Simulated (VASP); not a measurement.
**OsCl4: single point with PBE**

Slab: OsCl4, a slab with vacuum.

```
Cl Os
1.0
     3.58572    0.00000    0.00000
     0.07578    5.66224    0.00000
     0.00000    0.00000   14.38651
Cl Os
4 1
Direct
  0.44638 0.15810 0.13952
  0.44326 0.73621 0.27905
  0.99057 0.21014 0.31764
  0.03256 0.68452 0.08473
  0.94942 0.93389 0.20957
```

The cell was built by a generator and needn't be a form met in nature.

```json
{
  "Program": "VASP 6.6.1",
  "Task": "single point",
  "Functional": "PBE",
  "Potentials or basis": "VASP PAW PBE potentials, release 64 (Cl, Os)",
  "Cutoff": "520 eV",
  "k mesh": "4 × 3 × 1",
  "Occupations": "fermi-dirac, width 0.1 eV",
  "Spin": "no spin polarisation"
}
```

```
Largest force          : 1.334 eV/Å
Band gap on the k mesh : none (metal or under the smearing width)
```

Forces in eV/Å, atoms in the order of the input:
```
Cl   0.329 -0.350 -0.250
Cl   0.703 -0.306  0.242
Cl  -0.338  0.667  1.104
Cl  -0.568  0.162  0.113
Os  -0.127 -0.173 -1.209
```

Levels at points of the mesh, in eV from the Fermi level:
| k point | band 15 | band 16 | band 17 | band 18 | band 19 | band 20 | band 21 | band 22 |
| --- | --- | --- | --- | --- | --- | --- | --- | --- |
| (0.00, 0.00, 0.00) | -1.58 | -1.50 | -1.32 | 0.02 | 0.12 | 2.43 | 3.16 | 4.97 |
| (0.50, 0.00, 0.00) | -2.08 | -1.92 | -0.95 | -0.12 | 0.15 | 2.27 | 2.78 | 6.86 |

It took 38 s on 1 thread of Intel(R) Xeon(R) 6975P-C (Granite Rapids) (shared host), peak memory 0.35 GiB.

Caveat: the k mesh is coarse (spacing up to 0.44 Å⁻¹), so the values aren't converged. Spin-orbit coupling is left out, which matters for the levels of Os.
